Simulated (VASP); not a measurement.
# ScB2 (P-3m1) in VASP: further runs, part 2 of 2

VASP 6.6.1. Earlier steps stand in the parts before.

## (3) Relaxation of cell and atoms, r2SCAN, target pressure 40 GPa, at which the enthalpy is minimised

Input file POSCAR:

```
ScB2
1.0
    2.9800000000      0.0000000000      0.0000000000
   -1.4900000000      2.5807557033      0.0000000000
    0.0000000000      0.0000000000      4.7680000000
Sc B
1 2
Direct
    0.0000000000      0.0000000000      0.0000000000
    0.3333333333      0.6666666667      0.2500000000
    0.6666666667      0.3333333333      0.7500000000
```

Input file INCAR.step1:

```
SYSTEM = ScB2
PREC = Accurate
ENCUT = 600
ISMEAR = -1
SIGMA = 0.1
LREAL = .False.
LASPH = .True.
NELM = 60
GGA = PE
ALGO = Normal
EDIFF = 1E-4
LWAVE = .True.
LCHARG = .False.
```

Input file INCAR.step2:

```
SYSTEM = ScB2
PREC = Accurate
ENCUT = 600
EDIFF = 1E-6
ISMEAR = -1
SIGMA = 0.1
LREAL = .False.
LASPH = .True.
NELM = 60
ALGO = Normal
ISIF = 3
LWAVE = .False.
LCHARG = .False.
METAGGA = R2SCAN
LMIXTAU = .True.
IBRION = 2
NSW = 60
EDIFFG = -0.02
PSTRESS = 400.0
ISTART = 1
```

Input file KPOINTS:

```
Automatic mesh
0
Gamma
  10 10 6
  0 0 0
```

Potentials or basis: VASP PAW PBE potentials, release 64 (Sc_sv, B).

On the command line:

```bash
cat potpaw_PBE.64/Sc_sv/POTCAR potpaw_PBE.64/B/POTCAR > POTCAR
cp INCAR.step1 INCAR
mpirun -np 1 vasp_std > vasp.out
cp INCAR.step2 INCAR
mpirun -np 1 vasp_std > vasp.out
```

OUTCAR:

```text
SYSTEM = ScB2
   PREC = Accurate
   ENCUT = 600
   EDIFF = 1E-6
   ISMEAR = -1
   LREAL = .False.
   LASPH = .True.
   NELM = 60
   ISIF = 3
   METAGGA = R2SCAN
   IBRION = 2
   NSW = 60
   EDIFFG = -0.02
   PSTRESS = 400.0
   ISTART = 1

 ion  position               nearest neighbor table
   1  0.000  0.000  0.000-   2 2.09   3 2.09   3 2.09   2 2.09   3 2.09   2 2.09
   2  0.333  0.667  0.250-   1 2.09   1 2.09   1 2.09
   3  0.667  0.333  0.750-   1 2.09   1 2.09   1 2.09

  LATTYP: Found a hexagonal cell.
 ALAT       =     2.9800000000
 C/A-ratio  =     1.6000000000

  Lattice vectors:

 A1 = (   2.9800000000,   0.0000000000,   0.0000000000)
 A2 = (  -1.4900000000,   2.5807557033,   0.0000000000)
 A3 = (   0.0000000000,   0.0000000000,   4.7680000000)

Analysis of symmetry for initial positions (statically):
=====================================================================
 Subroutine PRICEL returns:
 Original cell was already a primitive cell.

 Routine SETGRP: Setting up the symmetry group for a
 hexagonal supercell.

 Subroutine GETGRP returns: Found 12 space group operations
 (whereof 12 operations were pure point group operations)
 out of a pool of 24 trial point group operations.

The static configuration has the point symmetry D_3d.

Analysis of symmetry for dynamics (positions and initial velocities):
=====================================================================
 Subroutine PRICEL returns:
 Original cell was already a primitive cell.

 Routine SETGRP: Setting up the symmetry group for a
 hexagonal supercell.

 Subroutine GETGRP returns: Found 12 space group operations
 (whereof 12 operations were pure point group operations)
 out of a pool of 24 trial point group operations.

The dynamic configuration has the point symmetry D_3d.

 Subroutine INISYM returns: Found 12 space group operations
 (whereof 12 operations are pure point group operations),
 and found     1 'primitive' translations

----------------------------------------------------------------------------------------

                                     Primitive cell

  volume of cell :      36.6690

  direct lattice vectors                    reciprocal lattice vectors
     2.980000000  0.000000000  0.000000000     0.335570470  0.193741701  0.000000000
    -1.490000000  2.580755703  0.000000000     0.000000000  0.387483402  0.000000000
     0.000000000  0.000000000  4.768000000     0.000000000  0.000000000  0.209731544

  length of vectors
     2.980000000  2.980000000  4.768000000     0.387483402  0.387483402  0.209731544

  position of ions in fractional coordinates (direct lattice)
     0.000000000  0.000000000  0.000000000
     0.333333333  0.666666667  0.250000000
     0.666666667  0.333333333  0.750000000

  ion indices of the primitive-cell ions
   primitive index   ion index
                 1           1
                 2           2
                 3           3

----------------------------------------------------------------------------------------

 KPOINTS: Automatic mesh

Automatic generation of k-mesh.
[... 64 lines left out ...]
   ENCUT  =  600.0 eV  44.10 Ry    6.64 a.u.   5.95  5.95  9.52*2*pi/ulx,y,z
   NELM   =     60;   NELMIN=  2; NELMDL=  0     # of ELM steps
   EDIFF  = 0.1E-05   stopping-criterion for ELM
   LREAL  =      F    real-space projection
   EDIFFG = -.2E-01   stopping-criterion for IOM
   NSW    =     60    number of steps for IOM
   IBRION =      2    ionic relax: 0-MD 1-quasi-New 2-CG
   NFREE  =      1    steps in history (QN), initial steepest desc. (CG)
   ISIF   =      3    stress and relaxation
   ISYM   =      2    0-nonsym 1-usesym 2-fastsym
   POTIM  = 0.5000    time-step for ionic-motion
   TEBEG  =    0.0;   TEEND  =   0.0 temperature during run
   PSTRESS=  400.0 pullay stress
   NELECT =      17.0000    total number of electrons
   NUPDOWN=      -1.0000    fix difference up-down
   EMIN   =  10.00;   EMAX   =-10.00  energy-range for DOS
   EFERMI =   0.00;   METHOD = LEGACY
   ISMEAR =    -1;   SIGMA  =   0.10  broadening in eV -4-tet -1-fermi 0-gaus
   EFERMI_NEDOS =   21; number of points for ismear=-14 and -15
   IALGO  =     38    algorithm
   IMIX   =      4    mixing-type and parameters
     AMIX     =   0.40;   BMIX     =  1.00
     AMIX_MAG =   1.60;   BMIX_MAG =  1.00
  volume/ion in A,a.u.               =      12.22        82.48
  Fermi-wavevector in a.u.,A,eV,Ry     =   1.267043  2.394364 21.842764  1.605398
  Thomas-Fermi vector in A             =   2.400212
   LORBIT       =      0    0 simple, 1 ext, 2 COOP (PROOUT), +10 PAW based schemes
   METAGGA = R2SCAN    functional components
   LHFCALC =     F    Hartree Fock is set to
   AEXX    =    0.0000 exact exchange contribution
   IVDW    =     0    specifies the selected vdW correction
   LEPSILON=     F    determine dielectric tensor
   LRPA    =     F    only Hartree local field effects (RPA)
 conjugate gradient relaxation of ions
 non-spin polarized calculation
  energy-cutoff  :      600.00
  volume of cell :       36.67
 maximum number of plane-waves:      1246
   NGX = 11   NGY = 11   NGZ = 19

--------------------------------------- Ionic step        1  -------------------------------------------

 number of electron      17.0000004 magnetization

 Free energy of the ion-electron system (eV)
  ---------------------------------------------------
  ext. energy  EPLUGINS =         0.00000000
  ---------------------------------------------------
  free energy    TOTEN  =       -18.33207790 eV

  energy without entropy =      -18.24410155  energy(sigma->0) =      -18.28808973

------------------------ aborting loop because EDIFF is reached ----------------------------------------

  FORCE on cell =-STRESS in cart. coord.  units (eV):
  Direction    XX          YY          ZZ          XY          YZ          ZX
  --------------------------------------------------------------------------------------
  -------------------------------------------------------------------------------------
  Total       11.9403025     11.9403025      6.4213085      0.0000000      0.0000000      0.0000000
  in kB      521.7068085    521.7068085    280.5657867      0.0000000      0.0000000      0.0000000
  external PRESSURE =      41.3264679 kB  Pullay stress =     400.0000000 kB
[... 100 lines left out ...]
  energy  without entropy=      -26.8690616927  energy(sigma->0) =      -26.88565896

  enthalpy is  TOTEN    =       -16.4111288386 eV   P V=       10.4911273797

[... ionic steps 4 to 19 ...]

--------------------------------------- Ionic step       20  -------------------------------------------

 number of electron      17.0000001 magnetization

------------------------ aborting loop because EDIFF is reached ----------------------------------------
[... 73 lines left out ...]
--------------------------------------- Ionic step       22  -------------------------------------------

 number of electron      17.0000001 magnetization

 Free energy of the ion-electron system (eV)
  ---------------------------------------------------
  ext. energy  EPLUGINS =         0.00000000
  ---------------------------------------------------
  free energy    TOTEN  =       -28.28780943 eV

  energy without entropy =      -28.26214830  energy(sigma->0) =      -28.27497886

 E-fermi :   7.1821     XC(G=0): -13.4623

 val. band max:        7.1761706227   @ k =   0.3000   0.0000   0.0000
 cond. band min:       7.2503355691   @ k =   0.3000   0.2000   0.1667
 fundamental gap:      0.0741649463
 Fermi energy:         7.1821089250

 k-point     1 :       0.0000    0.0000    0.0000
  band No.  band energies     occupation
      1     -42.5609      2.00000
      2     -20.3838      2.00000
      3     -19.9174      2.00000
      4     -19.9174      2.00000
      5      -5.8907      2.00000
      6       5.5589      2.00000
      7       6.1116      1.99996
      8       6.1116      1.99996
      9       6.8406      1.93633
     10      12.2343      0.00000
     11      12.2343      0.00000
     12      13.2594      0.00000
[... 331 lines left out ...]
 k-point    24 :       0.5000    0.0000    0.1667
  band No.  band energies     occupation
      1     -42.4249      2.00000
      2     -20.7539      2.00000
      3     -20.2830      2.00000
      4     -20.0941      2.00000
      5      -1.5125      2.00000
      6      -1.0425      2.00000
      7       4.6279      2.00000
      8       5.0521      2.00000
      9       6.4097      1.99912
     10      10.9903      0.00000
     11      12.1427      0.00000
     12      13.4539      0.00000

 [... further k-points ...]

------------------------ aborting loop because EDIFF is reached ----------------------------------------

  FORCE on cell =-STRESS in cart. coord.  units (eV):
  Direction    XX          YY          ZZ          XY          YZ          ZX
  --------------------------------------------------------------------------------------
  -------------------------------------------------------------------------------------
  Total        6.5129303      6.5129303      6.4674802     -0.0000000      0.0000000     -0.0000000
  in kB      401.4717424    401.4717424    398.6700952     -0.0000000      0.0000000     -0.0000000
  external PRESSURE =       0.5378600 kB  Pullay stress =     400.0000000 kB
[... 22 lines left out ...]
  energy  without entropy=      -28.2621482963  energy(sigma->0) =      -28.27497886

  enthalpy is  TOTEN    =       -21.7987546336 eV   P V=        6.4890547930

 reached required accuracy - stopping structural energy minimisation
```

Run time: 41 min. Hardware: 1 thread of Intel Xeon 8259CL, shared host; peak memory 0.22 GiB.

What came out:

| Property | Result |
| --- | --- |
| Free energy | -28.2878 eV |
| Relaxed volume | 8.66 Å³/atom |
| Relaxed cell | a = 2.999 Å, b = 2.999 Å, c = 3.337 Å, α = 90.00°, β = 90.00°, γ = 120.00° |
| Space group after relaxing (to 0.1 Å) | P6/mmm (No. 191) |
| Energy change on relaxing (the run minimises the enthalpy) | -3318.6 meV/atom |
| Ionic steps | 22 |
| Pressure after relaxing | 40.1 GPa |
| Largest force after relaxing | 0.014 eV/Å |
| Band gap on the k mesh | zero (an odd number of electrons rules out a gap without spin polarisation) |

Forces in eV/Å, atoms in the order of the input:
```
Sc   0.000  0.000  0.000
B    0.000  0.000 -0.014
B    0.000  0.000  0.014
```

Step by step:
| step | energy change (eV) | largest force (eV/Å) | pressure (GPa) | volume (Å³) |
| --- | --- | --- | --- | --- |
| 1 | 0.0000 | 4.9481 | 44.13 | 36.67 |
| 2 | -3.1148 | 5.3640 | 11.64 | 38.27 |
| 3 | -8.5702 | 1.3079 | -33.06 | 42.02 |
| 4 | -8.8334 | 0.9033 | -33.16 | 41.18 |
| 5 | -9.2441 | 0.4030 | -30.86 | 38.67 |
| 6 | -8.2006 | 3.2869 | -10.87 | 33.70 |
| 7 | -9.0872 | 1.6832 | -23.71 | 36.15 |
| 8 | -9.4507 | 1.6777 | -19.66 | 34.58 |
| 9 | -10.1519 | 1.3725 | 0.67 | 30.11 |
| 10 | -8.2408 | 0.6954 | 108.59 | 22.24 |
| 11 | -9.9724 | 0.6474 | 36.96 | 26.21 |
| 12 | -9.8435 | 0.4892 | 44.56 | 25.63 |
| 13 | -9.8898 | 0.5431 | 41.99 | 25.82 |
| 14 | -9.9089 | 0.4558 | 41.40 | 25.87 |
| 15 | -9.9573 | 0.1967 | 39.74 | 26.01 |
| 16 | -10.0150 | 0.3089 | 36.71 | 26.28 |
| 17 | -9.9788 | 0.0474 | 38.86 | 26.09 |
| 18 | -9.9775 | 0.0572 | 38.91 | 26.08 |
| 19 | -9.9620 | 0.0342 | 39.74 | 26.02 |
| 20 | -9.9543 | 0.0232 | 40.16 | 25.99 |
| 21 | -9.9548 | 0.0238 | 40.14 | 25.99 |
| 22 | -9.9557 | 0.0141 | 40.05 | 25.99 |

Final structure:
```xyz
3
Lattice="2.9991 0.0000 0.0000 -1.4996 2.5973 0.0000 0.0000 0.0000 3.3367" Properties=species:S:1:pos:R:3 pbc="T T T"
Sc    0.0000    0.0000    0.0000
B     0.0000    1.7315    1.6691
B     1.4996    0.8658    1.6676
```

Levels at points of the mesh, in eV from the Fermi level:
| k point | band 5 | band 6 | band 7 | band 8 | band 9 | band 10 | band 11 | band 12 |
| --- | --- | --- | --- | --- | --- | --- | --- | --- |
| (0.00, 0.00, 0.00) | -13.07 | -1.62 | -1.07 | -1.07 | -0.34 | 5.05 | 5.05 | 6.08 |
| (0.50, 0.00, 0.00) | -8.59 | -8.41 | -2.36 | -2.15 | -0.52 | 4.16 | 4.32 | 6.22 |
| (0.00, 0.00, 0.50) | -11.04 | -6.50 | 0.58 | 0.58 | 2.31 | 2.31 | 2.97 | 2.97 |
| (0.50, 0.00, 0.50) | -9.43 | -6.75 | -3.49 | -2.49 | -1.57 | 5.51 | 6.44 | 6.92 |

Caveat: the cell is relaxed towards a set pressure, so the run minimises the enthalpy, not the energy; the volume moved by over 15 % at a fixed basis, so the end points are rough; the PAW data sets were made with another functional, which shifts forces and pressure a little.

The gap in the log of VASP goes by the Fermi energy; the results here count the filled bands.